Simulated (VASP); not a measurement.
Method: LDA (Ceperley-Alder, Perdew-Zunger), VASP's LDA PAW potentials (set 64) (plane waves; VASP 6.6.1).

The input files of a VASP run:

### KPOINTS
```
Automatic
0
gamma
 5 5 5
```

**POSCAR**
```
RuSi
1
    4.5175029768     0.0000000000     0.0000000000
    0.0000000000     4.5175029768    -0.0000000000
    0.0000000000     0.0000000000     4.5175029768
Si Ru
4 4
Direct
  0.1586623982   0.3413376018   0.6586623982
  0.6586623982   0.1586623982   0.3413376018
  0.8413376018   0.8413376018   0.8413376018
  0.3413376018   0.6586623982   0.1586623982
  0.8619488233   0.6380511767   0.3619488233
  0.3619488233   0.8619488233   0.6380511767
  0.1380511767   0.1380511767   0.1380511767
  0.6380511767   0.3619488233   0.8619488233
```

**INCAR**
```
LMAXMIX  =  4   ! l cut-off of mixed one-centre charges
SYSTEM  =  RuSi
LASPH  =  .True.   ! aspherical one-centre terms
LREAL  =  .False.   ! projection in real space or not
ISMEAR  =  0   ! Gaussian
IBRION  =  2   ! conjugate gradients
EDIFFG  =  -0.02   ! ionic stop
PSTRESS  =  300
LWAVE  =  .False.
SIGMA  =  0.05
EDIFF  =  1E-6   ! SCF stop (eV)
ISIF  =  3   ! ions, shape and volume
NELM  =  100   ! most electronic steps
NSW  =  40
PREC  =  Accurate
ENCUT  =  500
LCHARG  =  .False.
ALGO  =  Normal
```

POTCAR, in this order: Si Ru_pv (LDA.64 set). Program: vasp_std.

Output of the run:

File OUTCAR:
```
 ion  position               nearest neighbor table
   1  0.159  0.341  0.659-   5 2.32   6 2.35   7 2.35   8 2.35   6 2.53   7 2.53   8 2.53   2 2.80
                             4 2.80   3 2.80   3 2.80   2 2.80   4 2.80
   2  0.659  0.159  0.341-   6 2.32   5 2.35   7 2.35   8 2.35   8 2.53   5 2.53   7 2.53   1 2.80
                             3 2.80   4 2.80   3 2.80   1 2.80   4 2.80
   3  0.841  0.841  0.841-   7 2.32   6 2.35   5 2.35   8 2.35   8 2.53   5 2.53   6 2.53   2 2.80
                             4 2.80   1 2.80   2 2.80   1 2.80   4 2.80
   4  0.341  0.659  0.159-   8 2.32   6 2.35   7 2.35   5 2.35   5 2.53   6 2.53   7 2.53   1 2.80
                             1 2.80   2 2.80   2 2.80   3 2.80   3 2.80
   5  0.862  0.638  0.362-   1 2.32   2 2.35   3 2.35   4 2.35   2 2.53   3 2.53   4 2.53   8 2.77
                             6 2.77   8 2.77   7 2.77   7 2.77   6 2.77
   6  0.362  0.862  0.638-   2 2.32   1 2.35   3 2.35   4 2.35   4 2.53   1 2.53   3 2.53   8 2.77
                             7 2.77   5 2.77   8 2.77   7 2.77   5 2.77
   7  0.138  0.138  0.138-   3 2.32   2 2.35   1 2.35   4 2.35   4 2.53   1 2.53   2 2.53   5 2.77
                             6 2.77   8 2.77   6 2.77   5 2.77   8 2.77
   8  0.638  0.362  0.862-   4 2.32   2 2.35   3 2.35   1 2.35   1 2.53   2 2.53   3 2.53   7 2.77
                             5 2.77   5 2.77   6 2.77   6 2.77   7 2.77
  LATTYP: Found a simple cubic cell.
 ALAT       =     4.5175029768
 Subroutine PRICEL returns:
 Original cell was already a primitive cell.
 Subroutine GETGRP returns: Found 12 space group operations
The static configuration has the point symmetry C_3 .
 The point group associated with its full space group is T   .
The dynamic configuration has the point symmetry C_3 .
...
```

OSZICAR:
```
       N       E                     dE             d eps       ncg     rms          rms(c)
DAV:   1     0.747785103532E+03    0.74779E+03   -0.40233E+04   946   0.169E+03
DAV:   2    -0.365424009070E+02   -0.78433E+03   -0.76855E+03   967   0.505E+02
DAV:   3    -0.737364612530E+02   -0.37194E+02   -0.36580E+02  1139   0.101E+02
DAV:   4    -0.744563210831E+02   -0.71986E+00   -0.71792E+00  1121   0.131E+01
DAV:   5    -0.744687329540E+02   -0.12412E-01   -0.12409E-01  1241   0.179E+00    0.433E+01
DAV:   6    -0.718145818033E+02    0.26542E+01   -0.18203E+01  1077   0.253E+01    0.112E+01
DAV:   7    -0.714598501859E+02    0.35473E+00   -0.21193E+00  1080   0.851E+00    0.972E+00
DAV:   8    -0.713504036755E+02    0.10945E+00   -0.33409E-01  1068   0.321E+00    0.699E-01
DAV:   9    -0.713486371723E+02    0.17665E-02   -0.14032E-02  1152   0.600E-01    0.447E-01
DAV:  10    -0.713480546847E+02    0.58249E-03   -0.24928E-03  1084   0.321E-01    0.133E-01
DAV:  11    -0.713480326335E+02    0.22051E-04   -0.23055E-04  1088   0.905E-02    0.589E-02
DAV:  12    -0.713480330178E+02   -0.38428E-06   -0.10675E-05  1108   0.205E-02    0.143E-02
DAV:  13    -0.713480321372E+02    0.88059E-06   -0.31744E-06   790   0.116E-02
   1 F= -.54085440E+02 E0= -.54085433E+02  d E =-.540854E+02
```

File OUTCAR:
```
------------------------ aborting loop because EDIFF is reached ----------------------------------------
  FORCE on cell =-STRESS in cart. coord.  units (eV):
  Direction    XX          YY          ZZ          XY          YZ          ZX
  --------------------------------------------------------------------------------------
  Total       17.4098424     17.4098424     17.4098424     -0.0000000      0.0000000      0.0000000
  in kB      302.5590024    302.5590024    302.5590024     -0.0000000      0.0000000      0.0000000
  external PRESSURE =       2.5590024 kB  Pullay stress =     300.0000000 kB
  volume of cell :       92.19
      direct lattice vectors                 reciprocal lattice vectors
     4.517502977  0.000000000  0.000000000     0.221361227  0.000000000  0.000000000
     0.000000000  4.517502977  0.000000000     0.000000000  0.221361227  0.000000000
     0.000000000  0.000000000  4.517502977     0.000000000  0.000000000  0.221361227
 POSITION                                       TOTAL-FORCE (eV/Angst)
 -----------------------------------------------------------------------------------
      0.71676      1.54199      2.97551         0.009188     -0.009188      0.009188
      2.97551      0.71676      1.54199         0.009188      0.009188     -0.009188
      3.80075      3.80075      3.80075        -0.009188     -0.009188     -0.009188
      1.54199      2.97551      0.71676        -0.009188      0.009188      0.009188
      3.89386      2.88240      1.63510        -0.007481      0.007481     -0.007481
      1.63510      3.89386      2.88240        -0.007481     -0.007481      0.007481
      0.62365      0.62365      0.62365         0.007481      0.007481      0.007481
      2.88240      1.63510      3.89386         0.007481     -0.007481     -0.007481
 -----------------------------------------------------------------------------------
    total drift:                                0.000000      0.000000     -0.000000
  FREE ENERGIE OF THE ION-ELECTRON SYSTEM (eV)
  ---------------------------------------------------
  free  energy   TOTEN  =       -71.3480321372 eV

  energy  without entropy=      -71.3480178280  energy(sigma->0) =      -71.34802498
  enthalpy is  TOTEN    =       -54.0854398027 eV   P V=       17.2625923345

 reached required accuracy - stopping structural energy minimisation
```
(Selected blocks of OUTCAR.)

The compound is RuSi in the B20 structure. It was relaxed first under an external pressure of 30 GPa.
